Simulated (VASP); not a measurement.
Consider the following.

```
CELL_PARAMETERS angstrom
      0.00000     2.89852     2.89852
      2.89852     0.00000     2.89852
      2.89852     2.89852     0.00000
ATOMIC_POSITIONS crystal
  Eu 0.00000 0.00000 0.00000
  S  0.50000 0.50000 0.50000
```

These are vdW-DF-cx, VASP's PBE PAW potentials (set 64) (plane waves; VASP) values and carry that method's errors. Settings: 520 eV cut-off, Gaussian smearing of 0.050 eV, potentials Eu_2 S.

The 4f electrons are frozen in the core of the lanthanide potential, so 4f levels, which can set the real gap, and their magnetism are missing.

**Question.** Give the energies of bands 5 to 10 at the high-symmetry points, in eV from the valence-band maximum.

**Answer.** 
```
band     Γ      X      U      L      W
----  ----  -----  -----  -----  -----
5     0.00  -1.36  -1.64  -3.02  -1.65
6     0.00  -0.42  -1.29  -1.46  -1.16
7     0.00  -0.42  -0.95  -1.46  -1.16
8     4.00   1.83   3.38   5.72   4.70
9     4.00   6.38   6.84   6.55   4.70
10    4.00   6.62   7.49   7.15   6.89
```

The gap is indirect, 1.83 eV, from the valence maximum at Γ to the conduction minimum at X.

The compound is EuS in the rock salt structure. It was relaxed first, which changed the volume by -8 %.
